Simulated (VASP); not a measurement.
VASP runs on ZnInGaO4 (space group R3m) share one base input (PBE GGA, plane waves, VASP's PBE PAW potentials (set 64)) and change the settings named in each case.

File POSCAR:
```
ZnInGaO4
1
    1.6824270000     0.9713500000     8.8742280000
   -1.6824270000     0.9713500000     8.8742280000
    0.0000000000    -1.9426990000     8.8742280000
In Ga Zn O
1 1 1 4
Direct
  0.0000000000   0.0000000000   0.0000000000
  0.7829000000   0.7829000000   0.7829000000
  0.2171000000   0.2171000000   0.2171000000
  0.8718000000   0.8718000000   0.8718000000
  0.1282000000   0.1282000000   0.1282000000
  0.7072000000   0.7072000000   0.7072000000
  0.2928000000   0.2928000000   0.2928000000
```

KPOINTS:
```
Automatic
0
gamma
  9 9 9
```

**INCAR**
```
! general
SYSTEM  = ZnInGaO4
PREC    = Accurate
ENCUT   = 400   ! plane-wave cut-off (eV)
LREAL   = .False.
LASPH   = .True.   ! aspherical one-centre terms

! electronic loop
EDIFF   = 1E-6   ! SCF stop (eV)
NELM    = 100
ALGO    = Normal   ! blocked Davidson
LMAXMIX = 4   ! l cut-off of mixed one-centre charges

! smearing
ISMEAR  = 0
SIGMA   = 0.1   ! width (eV)

! functional
GGA     = PE   ! PBE

! ions
ISIF    = 2   ! forces and stress, cell fixed

! output
LWAVE   = .False.
LCHARG  = .False.
```

POTCAR, in this order: In_d Ga_d Zn O (PBE.64 set). Program: vasp_std.

Task: The input is changed, and against the base run the energy per atom (σ→0) falls by 0.045 eV/atom; the pressure decreases by 19.53 GPa; the largest force increases by 0.033 eV/Å. Which change was made?
A) ENCUT = 240, KPOINTS 6×6×6 Γ-centred mesh shifted by (0.5, 0.5, 0.5)
B) ENCUT = 240, KPOINTS 3×3×3 Γ-centred mesh
C) EDIFF = 1E-03, ENCUT = 320, KPOINTS 6×6×6 Γ-centred mesh shifted by (0.5, 0.5, 0.5)
D) EDIFF = 1E-03, ENCUT = 240, KPOINTS 1×1×1 Γ-centred mesh shifted by (0.5, 0.5, 0.5)

Result: C, EDIFF = 1E-03, ENCUT = 320, KPOINTS 6×6×6 Γ-centred mesh shifted by (0.5, 0.5, 0.5)

At this cut-off the stress carries a Pulay error, which pulls relaxed volumes low.

The structure was generated: ZnInGaO4 was put into an ordered model structure, which need not be its known phase. The cell was not relaxed at this level, forces remain on its atoms, and it may have been scaled.
